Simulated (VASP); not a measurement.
These are PBE GGA, VASP's PBE PAW potentials (set 64) (plane waves; VASP) values and carry that method's errors.

VASP input:

**INCAR**
```
SYSTEM = Hf32O64
PREC = Normal
ENCUT = 400
EDIFF = 1E-6
NELM = 100
ALGO = Fast
LREAL = Auto
LASPH = .TRUE.
ISMEAR = 0
SIGMA = 0.05
GGA = PE
LMAXMIX = 6
LWAVE = .TRUE.
LCHARG = .FALSE.
NELMIN = 4
SYMPREC = 1E-4
LVHAR = .TRUE.
LORBIT = 11
```

**POSCAR**
```
Hf32O64
1
   10.2706259136     0.0000000000    -0.0142666466
    0.0000000000    10.3806340934     0.0000000000
   -1.7810476476     0.0000000000    10.4743597843
Hf O
32 64
Direct
  0.1381931732   0.2284234588   0.3536446194
  0.3618068268   0.2715765412   0.1463553806
  0.3618068268   0.4784234588   0.3963553806
  0.1381931732   0.0215765412   0.1036446194
  0.1381931732   0.2284234588   0.8536446194
  0.3618068268   0.2715765412   0.6463553806
  0.3618068268   0.4784234588   0.8963553806
  0.1381931732   0.0215765412   0.6036446194
  0.1381931732   0.7284234588   0.3536446194
  0.3618068268   0.7715765412   0.1463553806
  0.3618068268   0.9784234588   0.3963553806
  0.1381931732   0.5215765412   0.1036446194
  0.1381931732   0.7284234588   0.8536446194
  0.3618068268   0.7715765412   0.6463553806
  0.3618068268   0.9784234588   0.8963553806
  0.1381931732   0.5215765412   0.6036446194
  0.6381931732   0.2284234588   0.3536446194
  0.8618068268   0.2715765412   0.1463553806
  0.8618068268   0.4784234588   0.3963553806
  0.6381931732   0.0215765412   0.1036446194
  0.6381931732   0.2284234588   0.8536446194
  0.8618068268   0.2715765412   0.6463553806
  0.8618068268   0.4784234588   0.8963553806
  0.6381931732   0.0215765412   0.6036446194
  0.6381931732   0.7284234588   0.3536446194
  0.8618068268   0.7715765412   0.1463553806
  0.8618068268   0.9784234588   0.3963553806
  0.6381931732   0.5215765412   0.1036446194
  0.6381931732   0.7284234588   0.8536446194
  0.8618068268   0.7715765412   0.6463553806
  0.8618068268   0.9784234588   0.8963553806
  0.6381931732   0.5215765412   0.6036446194
  0.2242246939   0.3713479699   0.4894494637
  0.2757753061   0.1286520301   0.0105505363
  0.2757753061   0.1213479699   0.2605505363
  0.2242246939   0.3786520301   0.2394494637
  0.0341264113   0.1655130456   0.1732006238
  0.4658735887   0.3344869544   0.3267993762
  0.4658735887   0.4155130456   0.0767993762
  0.0341264113   0.0844869544   0.4232006238
  0.2242246939   0.3713479699   0.9894494637
  0.2757753061   0.1286520301   0.5105505363
  0.2757753061   0.1213479699   0.7605505363
  0.2242246939   0.3786520301   0.7394494637
  0.0341264113   0.1655130456   0.6732006238
  0.4658735887   0.3344869544   0.8267993762
  0.4658735887   0.4155130456   0.5767993762
  0.0341264113   0.0844869544   0.9232006238
  0.2242246939   0.8713479699   0.4894494637
  0.2757753061   0.6286520301   0.0105505363
  0.2757753061   0.6213479699   0.2605505363
  0.2242246939   0.8786520301   0.2394494637
  0.0341264113   0.6655130456   0.1732006238
  0.4658735887   0.8344869544   0.3267993762
  0.4658735887   0.9155130456   0.0767993762
  0.0341264113   0.5844869544   0.4232006238
  0.2242246939   0.8713479699   0.9894494637
  0.2757753061   0.6286520301   0.5105505363
  0.2757753061   0.6213479699   0.7605505363
  0.2242246939   0.8786520301   0.7394494637
  0.0341264113   0.6655130456   0.6732006238
  0.4658735887   0.8344869544   0.8267993762
  0.4658735887   0.9155130456   0.5767993762
  0.0341264113   0.5844869544   0.9232006238
  0.7242246939   0.3713479699   0.4894494637
  0.7757753061   0.1286520301   0.0105505363
  0.7757753061   0.1213479699   0.2605505363
  0.7242246939   0.3786520301   0.2394494637
  0.5341264113   0.1655130456   0.1732006238
  0.9658735887   0.3344869544   0.3267993762
  0.9658735887   0.4155130456   0.0767993762
  0.5341264113   0.0844869544   0.4232006238
  0.7242246939   0.3713479699   0.9894494637
  0.7757753061   0.1286520301   0.5105505363
  0.7757753061   0.1213479699   0.7605505363
  0.7242246939   0.3786520301   0.7394494637
  0.5341264113   0.1655130456   0.6732006238
  0.9658735887   0.3344869544   0.8267993762
  0.9658735887   0.4155130456   0.5767993762
  0.5341264113   0.0844869544   0.9232006238
  0.7242246939   0.8713479699   0.4894494637
  0.7757753061   0.6286520301   0.0105505363
  0.7757753061   0.6213479699   0.2605505363
  0.7242246939   0.8786520301   0.2394494637
  0.5341264113   0.6655130456   0.1732006238
  0.9658735887   0.8344869544   0.3267993762
  0.9658735887   0.9155130456   0.0767993762
  0.5341264113   0.5844869544   0.4232006238
  0.7242246939   0.8713479699   0.9894494637
  0.7757753061   0.6286520301   0.5105505363
  0.7757753061   0.6213479699   0.7605505363
  0.7242246939   0.8786520301   0.7394494637
  0.5341264113   0.6655130456   0.6732006238
  0.9658735887   0.8344869544   0.8267993762
  0.9658735887   0.9155130456   0.5767993762
  0.5341264113   0.5844869544   0.9232006238
```

File KPOINTS:
```
Regular mesh
0
G
1 1 1
0 0 0
```

POTCAR, in this order: Hf O (PBE.64 set). Program: vasp_gam. Read from the step before: WAVECAR.

The run wrote:

OUTCAR:
```
 ion  position               nearest neighbor table
   1  0.138  0.228  0.354-  40 2.05  70 2.06  37 2.13  33 2.15  35 2.16  36 2.25  42 2.25  18 3.32
                             4 3.42   8 3.42   3 3.44  11 3.44   2 3.47   6 3.57
   2  0.362  0.272  0.146-  39 2.05  69 2.06  38 2.13  34 2.15  36 2.16  35 2.25  41 2.25  17 3.32
                             3 3.42   7 3.42   4 3.44  12 3.44   1 3.47   5 3.57
   3  0.362  0.478  0.396-  38 2.05  88 2.06  47 2.13  51 2.15  33 2.16  58 2.25  36 2.25  32 3.32
                             2 3.42   6 3.42   1 3.44   9 3.44  16 3.47  12 3.57
   4  0.138  0.022  0.104-  37 2.05  87 2.06  48 2.13  52 2.15  34 2.16  57 2.25  35 2.25  31 3.32
                             1 3.42   5 3.42   2 3.44  10 3.44  15 3.47  11 3.57
   5  0.138  0.228  0.854-  48 2.05  78 2.06  45 2.13  41 2.15  43 2.16  44 2.25  34 2.25  22 3.32
                             4 3.42   8 3.42   7 3.44  15 3.44   6 3.47   2 3.57
   6  0.362  0.272  0.646-  47 2.05  77 2.06  46 2.13  42 2.15  44 2.16  43 2.25  33 2.25  21 3.32
                             3 3.42   7 3.42   8 3.44  16 3.44   5 3.47   1 3.57
   7  0.362  0.478  0.896-  46 2.05  96 2.06  39 2.13  59 2.15  41 2.16  50 2.25  44 2.25  28 3.32
                             2 3.42   6 3.42   5 3.44  13 3.44  12 3.47  16 3.57
   8  0.138  0.022  0.604-  45 2.05  95 2.06  40 2.13  60 2.15  42 2.16  49 2.25  43 2.25  27 3.32
                             1 3.42   5 3.42   6 3.44  14 3.44  11 3.47  15 3.57
   9  0.138  0.728  0.354-  56 2.05  86 2.06  53 2.13  49 2.15  51 2.16  52 2.25  58 2.25  26 3.32
                            12 3.42  16 3.42   3 3.44  11 3.44  10 3.47  14 3.57
  10  0.362  0.772  0.146-  55 2.05  85 2.06  54 2.13  50 2.15  52 2.16  51 2.25  57 2.25  25 3.32
                            11 3.42  15 3.42  12 3.44   4 3.44   9 3.47  13 3.57
  11  0.362  0.978  0.396-  54 2.05  72 2.06  63 2.13  35 2.15  49 2.16  42 2.25  52 2.25  24 3.32
                            10 3.42  14 3.42   1 3.44   9 3.44   8 3.47   4 3.57
  12  0.138  0.522  0.104-  53 2.05  71 2.06  64 2.13  36 2.15  50 2.16  41 2.25  51 2.25  23 3.32
                             9 3.42  13 3.42  10 3.44   2 3.44   7 3.47   3 3.57
  13  0.138  0.728  0.854-  64 2.05  94 2.06  61 2.13  57 2.15  59 2.16  60 2.25  50 2.25  30 3.32
                            12 3.42  16 3.42  15 3.44   7 3.44  14 3.47  10 3.57
  14  0.362  0.772  0.646-  63 2.05  93 2.06  62 2.13  58 2.15  60 2.16  59 2.25  49 2.25  29 3.32
                            11 3.42  15 3.42   8 3.44  16 3.44  13 3.47   9 3.57
  15  0.362  0.978  0.896-  62 2.05  80 2.06  55 2.13  43 2.15  57 2.16  34 2.25  60 2.25  20 3.32
                            10 3.42  14 3.42  13 3.44   5 3.44   4 3.47   8 3.57
  16  0.138  0.522  0.604-  61 2.05  79 2.06  56 2.13  44 2.15  58 2.16  33 2.25  59 2.25  19 3.32
                             9 3.42  13 3.42   6 3.44  14 3.44   3 3.47   7 3.57
  17  0.638  0.228  0.354-  72 2.05  38 2.06  69 2.13  65 2.15  67 2.16  68 2.25  74 2.25   2 3.32
                            24 3.42  20 3.42  27 3.44  19 3.44  18 3.47  22 3.57
  18  0.862  0.272  0.146-  71 2.05  37 2.06  70 2.13  66 2.15  68 2.16  67 2.25  73 2.25   1 3.32
                            23 3.42  19 3.42  28 3.44  20 3.44  17 3.47  21 3.57
  19  0.862  0.478  0.396-  70 2.05  56 2.06  79 2.13  83 2.15  65 2.16  90 2.25  68 2.25  16 3.32
                            22 3.42  18 3.42  25 3.44  17 3.44  32 3.47  28 3.57
  20  0.638  0.022  0.104-  69 2.05  55 2.06  80 2.13  84 2.15  66 2.16  89 2.25  67 2.25  15 3.32
...
```

OSZICAR:
```
       N       E                     dE             d eps       ncg     rms          rms(c)
DAV:   1    -0.979500998454E+03   -0.97950E+03   -0.35452E-05   768   0.131E-02    0.981E-03
RMM:   2    -0.979500995527E+03    0.29262E-05   -0.16153E-05   610   0.528E-03    0.198E-03
RMM:   3    -0.979500995843E+03   -0.31503E-06   -0.44429E-06   567   0.270E-03    0.197E-03
RMM:   4    -0.979500995806E+03    0.36802E-07   -0.57866E-07   435   0.131E-03
   1 F= -.97950100E+03 E0= -.97950100E+03  d E =-.950601E-14
```

### OUTCAR
```
------------------------ aborting loop because EDIFF is reached ----------------------------------------
  FORCE on cell =-STRESS in cart. coord.  units (eV):
  Direction    XX          YY          ZZ          XY          YZ          ZX
  --------------------------------------------------------------------------------------
  Total      -35.8442970    -35.9207963    -34.6186788      0.0000000      0.0000000     -1.8104401
  in kB      -51.4381048    -51.5478845    -49.6792901      0.0000000      0.0000000     -2.5980593
  external PRESSURE =     -50.8884265 kB  Pullay stress =       0.0000000 kB
  volume of cell :     1116.47
      direct lattice vectors                 reciprocal lattice vectors
    10.270625914  0.000000000 -0.014266647     0.097388052  0.000000000  0.016559748
     0.000000000 10.380634093  0.000000000     0.000000000  0.096333229  0.000000000
    -1.781047648  0.000000000 10.474359784     0.000132648  0.000000000  0.095493784
 POSITION                                       TOTAL-FORCE (eV/Angst)
 -----------------------------------------------------------------------------------
      0.78947      2.37118      3.70223         0.013474      0.005599      0.000297
      3.45532      2.81914      1.52782        -0.013474     -0.005599     -0.000297
      3.01005      4.96634      4.14641        -0.013474      0.005599     -0.000297
      1.23473      0.22398      1.08364         0.013474     -0.005599      0.000297
     -0.10105      2.37118      8.93941         0.013474      0.005599      0.000297
      2.56479      2.81914      6.76500        -0.013474     -0.005599     -0.000297
      2.11953      4.96634      9.38359        -0.013474      0.005599     -0.000297
      0.34421      0.22398      6.32082         0.013474     -0.005599      0.000297
      0.78947      7.56150      3.70223         0.013474      0.005599      0.000297
      3.45532      8.00945      1.52782        -0.013474     -0.005599     -0.000297
      3.01005     10.15666      4.14641        -0.013474      0.005599     -0.000297
      1.23473      5.41430      1.08364         0.013474     -0.005599      0.000297
     -0.10105      7.56150      8.93941         0.013474      0.005599      0.000297
      2.56479      8.00945      6.76500        -0.013474     -0.005599     -0.000297
      2.11953     10.15666      9.38359        -0.013474      0.005599     -0.000297
      0.34421      5.41430      6.32082         0.013474     -0.005599      0.000297
      5.92479      2.37118      3.69510         0.013474      0.005599      0.000297
      8.59063      2.81914      1.52068        -0.013474     -0.005599     -0.000297
      8.14537      4.96634      4.13927        -0.013474      0.005599     -0.000297
      6.37005      0.22398      1.07651         0.013474     -0.005599      0.000297
      5.03426      2.37118      8.93228         0.013474      0.005599      0.000297
      7.70011      2.81914      6.75786        -0.013474     -0.005599     -0.000297
      7.25484      4.96634      9.37645        -0.013474      0.005599     -0.000297
      5.47952      0.22398      6.31369         0.013474     -0.005599      0.000297
      5.92479      7.56150      3.69510         0.013474      0.005599      0.000297
      8.59063      8.00945      1.52068        -0.013474     -0.005599     -0.000297
      8.14537     10.15666      4.13927        -0.013474      0.005599     -0.000297
      6.37005      5.41430      1.07651         0.013474     -0.005599      0.000297
      5.03426      7.56150      8.93228         0.013474      0.005599      0.000297
      7.70011      8.00945      6.75786        -0.013474     -0.005599     -0.000297
      7.25484     10.15666      9.37645        -0.013474      0.005599     -0.000297
      5.47952      5.41430      6.31369         0.013474     -0.005599      0.000297
      1.43120      3.85483      5.12347        -0.001800     -0.018418      0.004421
      2.81359      1.33549      0.10658         0.001800      0.018418     -0.004421
      2.36833      1.25967      2.72517         0.001800     -0.018418     -0.004421
      1.87646      3.93065      2.50488        -0.001800      0.018418      0.004421
      0.04202      1.71813      1.81368        -0.016061      0.006122     -0.006801
      4.20277      3.47219      3.41637         0.016061     -0.006122      0.006801
      4.64803      4.31329      0.79778         0.016061      0.006122      0.006801
     -0.40324      0.87703      4.43227        -0.016061     -0.006122     -0.006801
      0.54067      3.85483     10.36065        -0.001800     -0.018418      0.004421
      1.92307      1.33549      5.34376         0.001800      0.018418     -0.004421
      1.47781      1.25967      7.96235         0.001800     -0.018418     -0.004421
      0.98593      3.93065      7.74206        -0.001800      0.018418      0.004421
     -0.84850      1.71813      7.05086        -0.016061      0.006122     -0.006801
      3.31224      3.47219      8.65355         0.016061     -0.006122      0.006801
      3.75751      4.31329      6.03496         0.016061      0.006122      0.006801
     -1.29376      0.87703      9.66945        -0.016061     -0.006122     -0.006801
      1.43120      9.04514      5.12347        -0.001800     -0.018418      0.004421
      2.81359      6.52581      0.10658         0.001800      0.018418     -0.004421
      2.36833      6.44999      2.72517         0.001800     -0.018418     -0.004421
      1.87646      9.12097      2.50488        -0.001800      0.018418      0.004421
      0.04202      6.90845      1.81368        -0.016061      0.006122     -0.006801
      4.20277      8.66250      3.41637         0.016061     -0.006122      0.006801
      4.64803      9.50361      0.79778         0.016061      0.006122      0.006801
     -0.40324      6.06735      4.43227        -0.016061     -0.006122     -0.006801
      0.54067      9.04514     10.36065        -0.001800     -0.018418      0.004421
      1.92307      6.52581      5.34376         0.001800      0.018418     -0.004421
      1.47781      6.44999      7.96235         0.001800     -0.018418     -0.004421
      0.98593      9.12097      7.74206        -0.001800      0.018418      0.004421
     -0.84850      6.90845      7.05086        -0.016061      0.006122     -0.006801
      3.31224      8.66250      8.65355         0.016061     -0.006122      0.006801
      3.75751      9.50361      6.03496         0.016061      0.006122      0.006801
     -1.29376      6.06735      9.66945        -0.016061     -0.006122     -0.006801
      6.56651      3.85483      5.11634        -0.001800     -0.018418      0.004421
      7.94891      1.33549      0.09944         0.001800      0.018418     -0.004421
      7.50365      1.25967      2.71803         0.001800     -0.018418     -0.004421
      7.01177      3.93065      2.49775        -0.001800      0.018418      0.004421
      5.17733      1.71813      1.80655        -0.016061      0.006122     -0.006801
      9.33808      3.47219      3.40923         0.016061     -0.006122      0.006801
      9.78334      4.31329      0.79064         0.016061      0.006122      0.006801
      4.73207      0.87703      4.42514        -0.016061     -0.006122     -0.006801
      5.67598      3.85483     10.35352        -0.001800     -0.018418      0.004421
      7.05838      1.33549      5.33662         0.001800      0.018418     -0.004421
      6.61312      1.25967      7.95521         0.001800     -0.018418     -0.004421
      6.12125      3.93065      7.73493        -0.001800      0.018418      0.004421
      4.28681      1.71813      7.04373        -0.016061      0.006122     -0.006801
      8.44756      3.47219      8.64641         0.016061     -0.006122      0.006801
      8.89282      4.31329      6.02782         0.016061      0.006122      0.006801
      3.84155      0.87703      9.66232        -0.016061     -0.006122     -0.006801
      6.56651      9.04514      5.11634        -0.001800     -0.018418      0.004421
      7.94891      6.52581      0.09944         0.001800      0.018418     -0.004421
      7.50365      6.44999      2.71803         0.001800     -0.018418     -0.004421
      7.01177      9.12097      2.49775        -0.001800      0.018418      0.004421
      5.17733      6.90845      1.80655        -0.016061      0.006122     -0.006801
      9.33808      8.66250      3.40923         0.016061     -0.006122      0.006801
      9.78334      9.50361      0.79064         0.016061      0.006122      0.006801
      4.73207      6.06735      4.42514        -0.016061     -0.006122     -0.006801
      5.67598      9.04514     10.35352        -0.001800     -0.018418      0.004421
      7.05838      6.52581      5.33662         0.001800      0.018418     -0.004421
      6.61312      6.44999      7.95521         0.001800     -0.018418     -0.004421
      6.12125      9.12097      7.73493        -0.001800      0.018418      0.004421
      4.28681      6.90845      7.04373        -0.016061      0.006122     -0.006801
      8.44756      8.66250      8.64641         0.016061     -0.006122      0.006801
      8.89282      9.50361      6.02782         0.016061      0.006122      0.006801
      3.84155      6.06735      9.66232        -0.016061     -0.006122     -0.006801
...
```
(Selected blocks of OUTCAR.)

At this cut-off the stress carries a Pulay error, which pulls relaxed volumes low. The supercell is sampled at Γ alone, which is coarse: total energies, pressure and levels can be off, energies of defects by several tenths of an eV.

The cell is a supercell of monoclinic HfO2 (P2_1/c, baddeleyite type), the stable phase at ambient conditions.
